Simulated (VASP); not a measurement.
# NaF in VASP: how settings move the PBE single point

Aim: see what changed inputs do to the PBE single point of NaF built on the CsCl prototype, strained and with displaced atoms. This is a trial cell built on a prototype, not taken from a measured structure, and it needn't be the compound's ground state.

Code: VASP 6.6.1. PAW datasets, plane waves. These are computed values for a spin-unpolarised cell that may be hypothetical; none is a measurement.

## Step 1: The cell

It is triclinic, P1 (No. 1); conventional cell a = 2.699 Å, b = 2.805 Å, c = 2.828 Å, α = 91.2°, β = 91.4°, γ = 91.5°, 10.70 Å³ an atom. 

As a file:

```cif
data_structure
_symmetry_space_group_name_H-M 'P 1'
_symmetry_Int_Tables_number 1
_cell_length_a 2.8050
_cell_length_b 2.6992
_cell_length_c 2.8276
_cell_angle_alpha 91.386
_cell_angle_beta 88.808
_cell_angle_gamma 88.516
_cell_volume 21.39
loop_
_atom_site_label
_atom_site_type_symbol
_atom_site_fract_x
_atom_site_fract_y
_atom_site_fract_z
_atom_site_occupancy
Na1 Na 0.97420 0.99400 0.99570 1
F1 F 0.55380 0.48650 0.50630 1
```

## Step 2: Baseline

INCAR

```
ENCUT = 520.000000
SIGMA = 0.020000
EDIFF = 1.00e-07
GGA = PE
PREC = Accurate
IBRION = -1
ISIF = 2
ISMEAR = -1
NBANDS = 14
NELM = 120
NSW = 0
LASPH = .TRUE.
LCHARG = .FALSE.
LWAVE = .FALSE.
LREAL = .FALSE.
```

KPOINTS

```
KPOINTS created by Atomic Simulation Environment
0
Gamma
8 8 8
0 0 0
```

POSCAR

```
Na F
 1.0000000000000000
     2.8046000000000002    0.0358000000000000    0.0295000000000000
     0.0358000000000000    2.6987999999999999   -0.0336000000000000
     0.0295000000000000   -0.0336000000000000    2.8271999999999999
 Na  F
   1   1
Cartesian
  2.7971996699999999  2.6840280399999998  2.8103835400000001
  1.5855400300000002  1.3157805599999999  1.4314020599999999
```

Potentials: the recommended PBE PAW datasets, 14 valence electrons.

Started as:

```
> mpirun -np 1 vasp_std
```

The closing lines of the self-consistent loop in OSZICAR:

```text
DAV:  11    -0.815698109806E+01    0.39193E-06   -0.13253E-05  8876   0.850E-02    0.364E-03
DAV:  12    -0.815698113399E+01   -0.35925E-07   -0.10174E-06  8012   0.139E-02    0.995E-04
DAV:  13    -0.815698109221E+01    0.41777E-07   -0.16988E-07  7910   0.522E-03
   1 F= -.81569811E+01 E0= -.81569811E+01  d E =-.160683E-11
```

Run time: 31 s. Hardware: 1 MPI rank of Intel Xeon Platinum 8488C, shared host; peak memory 0.18 GiB.

Values of the reference: energy (σ→0) -8.1570 eV, pressure 7.46 GPa, gap on the mesh 6.08 eV.

## Step 3: Variant 1

Changes to INCAR since step 2:

```diff
@@ -3,3 +3,2 @@
 EDIFF = 1.00e-07
-GGA = PE
 PREC = Accurate
@@ -15 +14,2 @@
 LREAL = .FALSE.
+METAGGA = MBJ
```

KPOINTS is that of step 2.

POSCAR is that of step 2.

Started as:

```
> mpirun -np 1 vasp_std
```

Standard output, without the iteration lines:

```text
POSCAR found type information on POSCAR NaF
 POSCAR found :  2 types and       2 ions
 -----------------------------------------------------------------------------
|                                                                             |
|                                                                             |
|     You enforced a specific xc type in the INCAR file but a different       |
|     I HOPE YOU KNOW WHAT YOU ARE DOING!                                     |
|                                                                             |
 -----------------------------------------------------------------------------

 LDA part: xc-table for (None), standard interpolation
 POSCAR, INCAR and KPOINTS ok, starting setup
 FFT: planning ... GRIDC
 FFT: planning ... GRID_SOFT
 FFT: planning ... GRID
 WAVECAR not read
 entering main loop
```

OSZICAR, cut to the lines that bear on the results:

```text
N       E                     dE             d eps       ncg     rms          rms(c)
DAV:   1     0.138876380048E+03    0.13888E+03   -0.72571E+03  7348   0.132E+03
DAV:   2     0.324063932076E+02   -0.10647E+03   -0.99442E+02  8240   0.336E+02
DAV:   3     0.275753516067E+02   -0.48310E+01   -0.48216E+01  8696   0.648E+01
DAV:   4     0.275402114319E+02   -0.35140E-01   -0.35139E-01  8312   0.581E+00
DAV:   5     0.275398595486E+02   -0.35188E-03   -0.35188E-03  8954   0.589E-01    0.425E+00
DAV:   6     0.265171841307E+02   -0.10227E+01   -0.72577E+00  8426   0.430E+01    0.293E+00
DAV:   7     0.274549457415E+02    0.93776E+00   -0.34462E-01 10726   0.666E+00    0.148E+00
DAV:   8     0.284196830042E+02    0.96474E+00   -0.73079E-01  8246   0.798E+00    0.119E+00
DAV:   9     0.283704040931E+02   -0.49279E-01   -0.38734E-01  8052   0.612E+00    0.972E-01
DAV:  10     0.294238622632E+02    0.10535E+01   -0.14283E-01  7766   0.456E+00    0.159E+00
[... 40 lines left out ...]
DAV:  51     0.299503474076E+02    0.75438E-06   -0.82583E-13  3640   0.102E-05    0.163E-07
DAV:  52     0.299503486349E+02    0.12273E-05   -0.10304E-12  3640   0.632E-06    0.710E-07
DAV:  53     0.299503480629E+02   -0.57197E-06   -0.47441E-13  3640   0.515E-06    0.352E-07
DAV:  54     0.299503482640E+02    0.20112E-06   -0.80484E-13  3640   0.294E-06    0.269E-07
DAV:  55     0.299503481336E+02   -0.13040E-06    0.76096E-13  3640   0.174E-06    0.109E-07
DAV:  56     0.299503479190E+02   -0.21459E-06   -0.74505E-13  3640   0.142E-06    0.282E-07
DAV:  57     0.299503476829E+02   -0.23608E-06    0.16857E-13  3640   0.118E-06    0.345E-07
DAV:  58     0.299503475447E+02   -0.13827E-06   -0.51493E-13  3640   0.777E-07    0.353E-07
DAV:  59     0.299503473528E+02   -0.19190E-06   -0.79475E-13  3640   0.813E-07    0.450E-07
DAV:  60     0.299503473768E+02    0.24061E-07   -0.87562E-13  3640   0.667E-07
   1 F= 0.29950347E+02 E0= 0.29950347E+02  d E =-.403690E-13
```

From OUTCAR:

```text
k-points           NKPTS =    260   k-points in BZ     NKDIM =    260   number of bands    NBANDS=     14

   NELECT =      14.0000    total number of electrons

   dimension x,y,z NGX =    24 NGY =   20 NGZ =   24
   dimension x,y,z NGXF=    48 NGYF=   40 NGZF=   48

  energy-cutoff  :      520.00
  volume of cell :       21.39
      direct lattice vectors                 reciprocal lattice vectors
     2.804600000  0.035800000  0.029500000     0.356657818 -0.004778161 -0.003778280
     0.035800000  2.698800000 -0.033600000    -0.004778161  0.370653899  0.004454912
     0.029500000 -0.033600000  2.827200000    -0.003778280  0.004454912  0.353799216

 k-points in reciprocal lattice and weights: KPOINTS created by Atomic Simulation Env
   0.00000000  0.00000000  0.00000000       0.002
   0.12500000  0.00000000 -0.00000000       0.004
   0.25000000  0.00000000 -0.00000000       0.004
   0.37500000  0.00000000  0.00000000       0.004
   0.50000000  0.00000000 -0.00000000       0.002
  -0.00000000  0.12500000  0.00000000       0.004
   0.12500000  0.12500000 -0.00000000       0.004
   0.25000000  0.12500000 -0.00000000       0.004
[... 252 more k-points ...]

 E-fermi :   2.3421

 k-point     1 :       0.0000    0.0000    0.0000
  band No.  band energies     occupation
      1     -20.4459      2.00000
      2     -18.8932      2.00000
      3     -18.8815      2.00000
      4     -18.8641      2.00000
      5       1.3142      2.00000
      6       1.3896      2.00000
      7       1.6229      2.00000
      8      12.5633      0.00000
      9      22.0532      0.00000
     10      22.8227      0.00000
     11      23.5709      0.00000
     12      30.4286      0.00000
     13      30.4952      0.00000
     14      32.0892      0.00000

 k-point     2 :       0.1250    0.0000   -0.0000
  band No.  band energies     occupation
      1     -20.4526      2.00000
      2     -18.8899      2.00000
      3     -18.8796      2.00000
      4     -18.8483      2.00000
      5       1.1235      2.00000
      6       1.3338      2.00000
      7       1.6344      2.00000
      8      13.0117      0.00000
      9      22.0403      0.00000
     10      22.9005      0.00000
     11      23.5749      0.00000
     12      30.2750      0.00000
     13      30.7235      0.00000
     14      31.8749      0.00000

 k-point     3 :       0.2500    0.0000   -0.0000
  band No.  band energies     occupation
      1     -20.4737      2.00000
      2     -18.8832      2.00000
      3     -18.8740      2.00000
      4     -18.8072      2.00000
      5       0.5448      2.00000
      6       1.3623      2.00000
      7       1.6637      2.00000
      8      14.1958      0.00000
      9      21.3003      0.00000
     10      23.5495      0.00000
     11      23.6493      0.00000
     12      29.7268      0.00000
     13      31.3007      0.00000
     14      31.9843      0.00000

[... the tables of k-points 4 to 260 left out ...]

  Total      -62.0905360    -61.4524926    -62.7085786      0.1537652     -0.1519562      0.1179870
  in kB    -4650.7690173  -4602.9776317  -4697.0622769     11.5174769    -11.3819827      8.8375855
  external PRESSURE =   -4650.2696420 kB  Pullay stress =       0.0000000 kB

 POSITION                                       TOTAL-FORCE (eV/Angst)
 -----------------------------------------------------------------------------------
      2.79720      2.68403      2.81038        -0.754249      0.110421     -0.077953
      1.58554      1.31578      1.43140         0.754249     -0.110421      0.077953
 -----------------------------------------------------------------------------------
    total drift:                               -2.905956      0.503358     -0.226515

  FREE ENERGIE OF THE ION-ELECTRON SYSTEM (eV)
  ---------------------------------------------------
  free  energy   TOTEN  =        29.9503473768 eV

  energy  without entropy=       29.9503473768  energy(sigma->0) =       29.95034738
```

Wall time 2.8 min (1 MPI rank of Intel Xeon Platinum 8488C, shared host); peak memory 0.19 GiB.

Changed: METAGGA = MBJ. VASP runs to the end. Its total energy is on another scale than the reference's; the gap on the mesh goes from 6.08 to 10.74 eV. The functional is now the modified Becke-Johnson potential, on datasets made with PBE. It is a potential without an energy, so only its levels mean something.

## Step 4: Variant 2

Changes to INCAR since step 2:

```diff
@@ -3,3 +3,2 @@
 EDIFF = 1.00e-07
-GGA = PE
 PREC = Accurate
@@ -15 +14,4 @@
 LREAL = .FALSE.
+ISYM = 0
+LMAXMIX = 4
+GGA = 91
```

KPOINTS

```
KPOINTS created by Atomic Simulation Environment
0
Gamma
4 4 4
0 0 0
```

POSCAR is that of step 2.

Started as:

```
> mpirun -np 1 vasp_std
```

Standard output, without the iteration lines:

```text
POSCAR found type information on POSCAR NaF
 POSCAR found :  2 types and       2 ions
 -----------------------------------------------------------------------------
|                                                                             |
|                                                                             |
|     You enforced a specific xc type in the INCAR file but a different       |
|     I HOPE YOU KNOW WHAT YOU ARE DOING!                                     |
|                                                                             |
 -----------------------------------------------------------------------------

 LDA part: xc-table for (Slater(with rela. corr.)+CA(PZ))
 , standard interpolation
 POSCAR, INCAR and KPOINTS ok, starting setup
 FFT: planning ... GRIDC
 FFT: planning ... GRID_SOFT
 FFT: planning ... GRID
 WAVECAR not read
 entering main loop
```

OSZICAR:

```text
N       E                     dE             d eps       ncg     rms          rms(c)
DAV:   1     0.102321523558E+03    0.10232E+03   -0.74768E+03  1020   0.134E+03
DAV:   2    -0.417955401661E+01   -0.10650E+03   -0.99105E+02  1122   0.334E+02
DAV:   3    -0.915202971186E+01   -0.49725E+01   -0.49645E+01  1182   0.674E+01
DAV:   4    -0.918684197436E+01   -0.34812E-01   -0.34810E-01  1206   0.593E+00
DAV:   5    -0.918717286092E+01   -0.33089E-03   -0.33088E-03  1200   0.583E-01    0.538E+00
DAV:   6    -0.828213307576E+01    0.90504E+00   -0.26331E+00  1176   0.154E+01    0.169E+00
DAV:   7    -0.825528263781E+01    0.26850E-01   -0.35315E-02  1038   0.300E+00    0.102E+00
DAV:   8    -0.824198579381E+01    0.13297E-01   -0.24209E-02  1086   0.390E+00    0.131E-01
DAV:   9    -0.824248929158E+01   -0.50350E-03   -0.40143E-03  1302   0.568E-01    0.742E-02
DAV:  10    -0.824246250455E+01    0.26787E-04   -0.28832E-04  1080   0.210E-01    0.995E-03
DAV:  11    -0.824246215972E+01    0.34483E-06   -0.14250E-05  1254   0.781E-02    0.391E-03
DAV:  12    -0.824246220836E+01   -0.48635E-07   -0.10283E-06  1130   0.127E-02    0.107E-03
DAV:  13    -0.824246218035E+01    0.28005E-07   -0.15506E-07  1158   0.530E-03
   1 F= -.82424622E+01 E0= -.82424622E+01  d E =-.237064E-11
```

Parts of OUTCAR:

```text
k-points           NKPTS =     36   k-points in BZ     NKDIM =     36   number of bands    NBANDS=     14

   NELECT =      14.0000    total number of electrons

   dimension x,y,z NGX =    24 NGY =   20 NGZ =   24
   dimension x,y,z NGXF=    48 NGYF=   40 NGZF=   48

  energy-cutoff  :      520.00
  volume of cell :       21.39
      direct lattice vectors                 reciprocal lattice vectors
     2.804600000  0.035800000  0.029500000     0.356657818 -0.004778161 -0.003778280
     0.035800000  2.698800000 -0.033600000    -0.004778161  0.370653899  0.004454912
     0.029500000 -0.033600000  2.827200000    -0.003778280  0.004454912  0.353799216

 k-points in reciprocal lattice and weights: KPOINTS created by Atomic Simulation Env
   0.00000000  0.00000000  0.00000000       0.016
   0.25000000  0.00000000 -0.00000000       0.031
   0.50000000  0.00000000 -0.00000000       0.016
  -0.00000000  0.25000000  0.00000000       0.031
   0.25000000  0.25000000 -0.00000000       0.031
   0.50000000  0.25000000 -0.00000000       0.031
  -0.25000000  0.25000000  0.00000000       0.031
  -0.00000000  0.50000000  0.00000000       0.016
[... 28 more k-points ...]

 E-fermi :  -0.0176

 k-point     1 :       0.0000    0.0000    0.0000
  band No.  band energies     occupation
      1     -20.7659      2.00000
      2     -20.5923      2.00000
      3     -20.5727      2.00000
      4     -20.3191      2.00000
      5      -1.0961      2.00000
      6      -1.0187      2.00000
      7      -0.7418      2.00000
      8       5.6642      0.00000
      9      15.0904      0.00000
     10      15.8735      0.00000
     11      23.0708      0.00000
     12      23.2153      0.00000
     13      24.7101      0.00000
     14      30.5458      0.00000

 k-point     2 :       0.2500    0.0000   -0.0000
  band No.  band energies     occupation
      1     -21.1710      2.00000
      2     -20.5772      2.00000
      3     -20.5593      2.00000
      4     -19.8693      2.00000
      5      -2.2987      2.00000
      6      -1.0312      2.00000
      7      -0.6868      2.00000
      8       7.4565      0.00000
      9      14.2863      0.00000
     10      16.6791      0.00000
     11      22.7060      0.00000
     12      24.3277      0.00000
     13      25.3349      0.00000
     14      26.2650      0.00000

 k-point     3 :       0.5000    0.0000   -0.0000
  band No.  band energies     occupation
      1     -21.4100      2.00000
      2     -20.5617      2.00000
      3     -20.5461      2.00000
      4     -19.5774      2.00000
      5      -3.3075      2.00000
      6      -0.9728      2.00000
      7      -0.6293      2.00000
      8      10.2889      0.00000
      9      11.6542      0.00000
     10      19.3967      0.00000
     11      21.1328      0.00000
     12      22.3019      0.00000
     13      23.9589      0.00000
     14      26.0440      0.00000

[... the tables of k-points 4 to 36 left out ...]

  Total        0.6679504      1.6334981      0.5892354     -0.0782565      0.0609535      0.0152983
  in kB       50.0315041    122.3539492     44.1355134     -5.8616483      4.5656022      1.1458914
  external PRESSURE =      72.1736556 kB  Pullay stress =       0.0000000 kB

 POSITION                                       TOTAL-FORCE (eV/Angst)
 -----------------------------------------------------------------------------------
      2.79720      2.68403      2.81038         0.385864     -0.101972      0.005100
      1.58554      1.31578      1.43140        -0.385864      0.101972     -0.005100
 -----------------------------------------------------------------------------------
    total drift:                               -0.000495     -0.000419     -0.000513

  FREE ENERGIE OF THE ION-ELECTRON SYSTEM (eV)
  ---------------------------------------------------
  free  energy   TOTEN  =        -8.2424621804 eV

  energy  without entropy=       -8.2424621803  energy(sigma->0) =       -8.24246218
```

Wall time 7.4 s (1 MPI rank of Intel Xeon Platinum 8488C, shared host); peak memory 0.13 GiB.

Changed: ISYM = 0, LMAXMIX = 4, GGA = 91, mesh 4×4×4. VASP runs to the end. Its total energy is on another scale than the reference's; the gap on the mesh goes from 6.08 to 6.13 eV. The functional is now PW91, on datasets made with PBE. These settings are too coarse to quote the result as the crystal's.

## Step 5: Comparison

| run | changed | ending | energy change (meV/atom) | pressure (GPa) | gap on the mesh (eV; negative: overlap) | electronic steps | time | usable |
| --- | --- | --- | --- | --- | --- | --- | --- | --- |
| ref. | – | converged | 0 | 7.5 | 6.08 | 13 | 31 s | yes |
| 1 | METAGGA = MBJ | converged | – | – | 10.74 | 60 | 2.8 min | yes |
| 2 | ISYM = 0, LMAXMIX = 4, GGA = 91, mesh 4×4×4 | converged | – | 7.2 | 6.13 | 13 | 7.4 s | no |

What this shows: Of 2 altered inputs, 1 ended normally on a faulty or unsound input, 1 gave usable results.
